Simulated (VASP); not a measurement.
Here is the system:

```yaml
crystal:
  lattice:
    - [4.87350, 0.00000, 0.00000]
    - [0.00000, 4.87350, 0.00000]
    - [0.00000, 0.00000, 2.99020]
  atoms:
    - { symbol: Ti, position: [0.29600, 0.29600, 0.00000] }
    - { symbol: Ti, position: [0.20400, 0.79600, 0.50000] }
    - { symbol: Ti, position: [0.70400, 0.70400, 0.00000] }
    - { symbol: Ti, position: [0.79600, 0.20400, 0.50000] }
    - { symbol: N, position: [0.00000, 0.00000, 0.00000] }
    - { symbol: N, position: [0.50000, 0.50000, 0.50000] }
```

The numbers are results of PBEsol GGA, VASP's PBE PAW potentials (set 64) (plane waves; VASP 6.6.1), not measurements. Run with 400 eV cut-off, 4×4×6 Γ-centred mesh, Fermi-Dirac smearing of 0.14 eV, potentials Ti_sv N.

At this cut-off the stress carries a Pulay error, which pulls relaxed volumes low.

Question: Give the force on each atom (eV/Å).

Answer: 
```csv
atom,Fx,Fy,Fz
Ti1,0.054,0.054,0.000
Ti2,-0.054,0.054,0.000
Ti3,-0.054,-0.054,0.000
Ti4,0.054,-0.054,0.000
N5,0.000,0.000,0.000
N6,0.000,0.000,0.000
```

Question: Give the stress tensor in GPa (positive for a compressed cell).

Answer: 
```
1.36  0.00  0.00
0.00  1.36  0.00
0.00  0.00  1.26
```
The pressure is its mean diagonal, 1.33 GPa.

The structure comes from a measured Ti2N entry (P4_2/mnm) of the Crystallography Open Database, whose conditions weren't checked. The cell was not relaxed at this level. The k-mesh is coarse (spacing up to 0.35 per Å, 2π included), so the numbers may not be converged in it.
